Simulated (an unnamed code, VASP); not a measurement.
# Te2Pt (1T-PtTe2 monolayer) in two plane-wave programs, part 2 of 2

Aim: how closely do two programs agree when they are given the same cell, functional and k mesh? Of the first pair: The structure shown is the start of the unnamed-code relaxation below; VASP solves that cell, so the two are compared at the walk's first step.

VASP 6.6.1 and the unnamed code.

So far: Set-up; the unnamed code: relaxation, PBE with D3(BJ); VASP: single point, PBE with D3(BJ), start cell, pair 1.

### Step 3. VASP: single point, PBE with D3(BJ), start cell, pair 1 (continued)

Level of this step: PBE with D3(BJ); plane waves and PAW (Te, Pt) (VASP).

Numbers of over 12 decimals in the logs are rounded to 6 here.

From OUTCAR (step 3):

```text
ion  position               nearest neighbor table
   1  0.667  0.333  0.466-   3 2.62   3 2.62   3 2.62   2 3.37   2 3.37   2 3.37
   2  0.333  0.667  0.534-   3 2.62   3 2.62   3 2.62   1 3.37   1 3.37   1 3.37
   3  0.000  0.000  0.500-   1 2.62   1 2.62   1 2.62   2 2.62   2 2.62   2 2.62

  LATTYP: Found a hexagonal cell.
 ALAT       =     4.0200000000
 C/A-ratio  =     8.9174942786

 Subroutine GETGRP returns: Found 12 space group operations
 (whereof 12 operations were pure point group operations)

The static configuration has the point symmetry D_3d.

 Found     19 irreducible k-points:

   k-points           NKPTS =     19   k-points in BZ     NKDIM =     19   number of bands    NBANDS=     17

   dimension x,y,z NGX =    28 NGY =   28 NGZ =  240
   dimension x,y,z NGXF=    56 NGYF=   56 NGZF=  480

   ENCUT  =  400.0 eV  29.40 Ry    5.42 a.u.   6.56  6.56 58.46*2*pi/ulx,y,z

   NELECT =      22.0000    total number of electrons

 k-points in reciprocal lattice and weights: Automatic mesh
   0.00000000  0.00000000  0.00000000       0.007
   0.08333333 -0.00000000  0.00000000       0.042
   0.16666667  0.00000000  0.00000000       0.042
   0.25000000  0.00000000  0.00000000       0.042
   0.33333333  0.00000000  0.00000000       0.042
   0.41666667 -0.00000000  0.00000000       0.042
   0.50000000  0.00000000  0.00000000       0.021
   0.08333333  0.08333333  0.00000000       0.042
   0.16666667  0.08333333  0.00000000       0.083
[...]
0.33333333  0.25000000  0.00000000       0.083
   0.33333333  0.33333333  0.00000000       0.014

 dipolmoment           0.000000      0.000000      0.000003 electrons x Angstroem

 average (electrostatic) potential at core
       1 -97.5777       2 -97.5777       3 -77.6250

 E-fermi :  -2.3797

 k-point     1 :       0.0000    0.0000    0.0000
  band No.  band energies     occupation
    ...
      7      -6.6298      2.00000
      8      -4.5711      2.00000
      9      -3.4266      2.00000
     10      -3.1272      2.00000
     11      -3.1272      2.00000
     12      -0.3908      0.00000
     13      -0.3908      0.00000
     14       0.8122      0.00000
     15       1.0562      0.00000
     16       1.8027      0.00000
    ...

 k-point     2 :       0.0833   -0.0000    0.0000
  band No.  band energies     occupation
    ...
      7      -6.6728      2.00000
      8      -4.7728      2.00000
      9      -3.3917      2.00000
     10      -3.2560      2.00000
     11      -3.2230      2.00000
     12      -0.9274      0.00000
     13      -0.5016      0.00000
     14       1.1222      0.00000
     15       1.2603      0.00000
     16       1.9429      0.00000
    ...

 k-point     3 :       0.1667    0.0000    0.0000
  band No.  band energies     occupation
    ...
      7      -6.7737      2.00000
      8      -5.3058      2.00000
      9      -3.8372      2.00000
     10      -3.5454      2.00000
     11      -2.8923      1.99993
     12      -1.7907      0.00002
     13      -0.6431      0.00000
     14       1.3566      0.00000
     15       1.6224      0.00000
     16       1.7461      0.00000
    ...

 Edisp (eV)   -1.04053

  Total       3.46475     3.46475     4.73005     0.00000     0.00000     0.00000
  in kB      11.06449    11.06449    15.10514     0.00000     0.00000     0.00000
  external pressure =       12.41 kB  Pullay stress =        0.00 kB

  energy-cutoff  :      400.00
  volume of cell :      501.71
      direct lattice vectors                 reciprocal lattice vectors
     4.020000000  0.000000000  0.000000000     0.248756219  0.143619475  0.000000000
    -2.010000000  3.481422000  0.000000000     0.000000000  0.287238950  0.000000000
     0.000000000  0.000000000 35.848327000     0.000000000  0.000000000  0.027895305

 POSITION                                       TOTAL-FORCE (eV/Angst)
 -----------------------------------------------------------------------------------
      2.01000      1.16047     16.70000        -0.000000      0.000000     -1.940579
     -0.00000      2.32095     19.14833         0.000000     -0.000000      1.940579
      0.00000      0.00000     17.92416         0.000000      0.000000      0.000000
 -----------------------------------------------------------------------------------
    total drift:                               -0.000000     -0.000000      0.000415

  FREE ENERGIE OF THE ION-ELECTRON SYSTEM (eV)
  ---------------------------------------------------
  free  energy   TOTEN  =       -14.2087963995 eV

  energy  without entropy=      -14.2086559293  energy(sigma->0) =      -14.20872616

 vacuum level on the upper side and lower side of the slab         1.924         1.924

 total charge
# of ion       s       p       d       tot
------------------------------------------
    1        1.387   1.934   0.071   3.391
    2        1.387   1.934   0.071   3.391
    3        0.708   0.764   8.118   9.590
--------------------------------------------------
tot          3.482   4.632   8.259  16.373

[... 3 further parts left out ...]
```

### Step 4. Side by side

Known differences besides the potentials themselves: the unnamed code cuts the interaction across the vacuum, VASP repeats the sheet with a dipole correction (LDIPOL); the data sets hold 50 valence electrons in the unnamed code (on its default PAW (the set named soft_2) files) and 22 in VASP; the cutoff is 420 eV in the unnamed code and 400 eV in VASP. Total energies have different zeros and are not compared.

Forces (eV/Å; atoms numbered as in POSCAR):

```
atom       unnamed x, y, z          VASP x, y, z
 Te1  0.000, 0.000, -1.957  0.000, 0.000, -1.941
 Te2   0.000, 0.000, 1.957   0.000, 0.000, 1.941
 Pt3   0.000, 0.000, 0.000   0.000, 0.000, 0.000
```

The forces differ by 7.9 meV/Å r.m.s., which is 0.9 % of the r.m.s. force of 0.915 eV/Å (both taken over all components). Where the cell holds vacuum, a pressure given here is an average over it and none of the material.

### Step 5. The unnamed code: relaxation, PBE with D3(BJ)

This run makes the geometry at which the two programs are then compared.

The structure compared here is the end of the unnamed-code relaxation.

This is the run of step 2 again, met here at its other cell.

### Step 6. VASP: single point, PBE with D3(BJ), relaxed cell, pair 2

The same cell, functional, mesh and smearing now go to VASP, with its own data sets.

Input file INCAR:

```
SYSTEM = Te2Pt
PREC = Accurate
ENCUT = 400
EDIFF = 1E-06
NELM = 120
ISMEAR = -1
SIGMA = 0.05
LREAL = .FALSE.
ALGO = Normal
GGA = PE
IVDW = 12
NBANDS = 17
LASPH = .TRUE.
LORBIT = 11
LWAVE = .FALSE.
LCHARG = .FALSE.
ISIF = 2
LDIPOL = .TRUE.
IDIPOL = 3
DIPOL = 0.5 0.5 0.5
LVHAR = .TRUE.
GGA_COMPAT = .FALSE.
EFERMI = MIDGAP
NELMDL = -8
```

Input file POSCAR:

```
Te2Pt
1.0
    3.9733447941      0.0000000000      0.0000000000
   -1.9866723970      3.4410175297      0.0000000000
    0.0000000000      0.0000000000     35.8483267746
Te Pt
2 1
Direct
    0.6666666667      0.3333333333      0.4607218952
    0.3333333333      0.6666666667      0.5392781048
    0.0000000000      0.0000000000      0.5000000000
```

Input file KPOINTS:

```
Automatic mesh
0
Gamma
12 12 1
0 0 0
```

The projector-augmented-wave data sets are Te and Pt (PBE family, release 64).

Launch:

```sh
mpirun -np 1 vasp_std
```

Log:

```text
[... set-up lines as in an earlier step ...]
 entering main loop
       N       E                     dE             d eps       ncg     rms          rms(c)
DAV:   1     0.156201608738E+03    0.15620E+03   -0.53097E+03   646   0.696E+02
DAV:   2     0.605321297104E+01   -0.15015E+03   -0.14102E+03  1130   0.128E+02
DAV:   3    -0.136004877166E+02   -0.19654E+02   -0.19313E+02   813   0.613E+01
DAV:   4    -0.139723236081E+02   -0.37184E+00   -0.37108E+00   903   0.102E+01
[...]
DAV:  23    -0.134772340117E+02   -0.27785E-05   -0.48588E-08   691   0.162E-03    0.224E-03
DAV:  24    -0.134772374221E+02   -0.34104E-05   -0.13682E-07   629   0.241E-03    0.633E-04
DAV:  25    -0.134772381672E+02   -0.74507E-06   -0.10700E-08   698   0.662E-04
   1 F= -.14513938E+02 E0= -.14513892E+02  d E =-.914999E-04
```

From OUTCAR (step 6):

```text
 Edisp (eV)   -1.03670

  Total      -0.09641    -0.09641    -0.06862    -0.00000     0.00000    -0.00000
  in kB      -0.31515    -0.31515    -0.22432    -0.00000     0.00000    -0.00000
  external pressure =       -0.28 kB  Pullay stress =        0.00 kB

 POSITION                                       TOTAL-FORCE (eV/Angst)
 -----------------------------------------------------------------------------------
      1.98667      1.14701     16.51611        -0.000000     -0.000000      0.016838
     -0.00000      2.29401     19.33222         0.000000      0.000000     -0.016838
      0.00000      0.00000     17.92416         0.000000      0.000000      0.000000
 -----------------------------------------------------------------------------------
    total drift:                               -0.000000     -0.000000     -0.000000

  FREE ENERGIE OF THE ION-ELECTRON SYSTEM (eV)
  ---------------------------------------------------
  free  energy   TOTEN  =       -14.5139378249 eV

  energy  without entropy=      -14.5138463250  energy(sigma->0) =      -14.51389207

[... 1 part as in an earlier step ...]

[... 2 further parts left out ...]
[key lines of the parts left out:]
E-fermi :  -2.4245
```

### Step 7. Comparison

What differs besides the data sets and the points named for the pairs above, as far as they apply: the data sets hold 50 valence electrons in the unnamed code (on its default PAW (the set named soft_2) files) and 22 in VASP. Total energies have different zeros and are not compared.

The two programs side by side:

```csv
quantity,unnamed code,VASP,difference
gap on the k mesh (eV),0.664,0.659,+0.005
```

The largest component of a force difference here is 20 meV/Å. A gap on the mesh is an upper bound, since the band edges may lie between its points; neither run holds spin-orbit coupling, which can move the band edges of a compound of Pt. Where the cell holds vacuum, a pressure given here is an average over it and none of the material.

### Step 8. Outcome

```
r.m.s. force difference (single point, PBE with D3(BJ), start cell, pair 1)           : 0.86 % of the r.m.s. force
difference in gap on the k mesh (single point, PBE with D3(BJ), relaxed cell, pair 2) : 0.0052 eV
r.m.s. force difference (single point, PBE with D3(BJ), relaxed cell, pair 2)         : 9.4 meV/Å
```

In words: The r.m.s. force difference is 9.4 meV/Å (single point, PBE with D3(BJ), relaxed cell, pair 2), within the 12 meV/Å picked in this series as the mark of a large difference. The data sets hold unlike numbers of valence electrons (50 in the unnamed code and 22 in VASP), so part of the differences may come from the potentials. How closely two codes agree says nothing of how well the functional describes the real material.

[Lines on the potential files, build, host, timing and source positions are cut from VASP's logs without a mark.]

[Logs are printed without paths, hosts, clocks, repeated set-up lines and the standing remarks that a program may print on its own settings, such as how far it seeks lower states.]

[Hosts, paths, dates, database ids (printed as entryN), source tags and the programs' standing remarks are cut or masked in the printed files.]

[VASP runs that did not converge can be left out without a line of their own.]
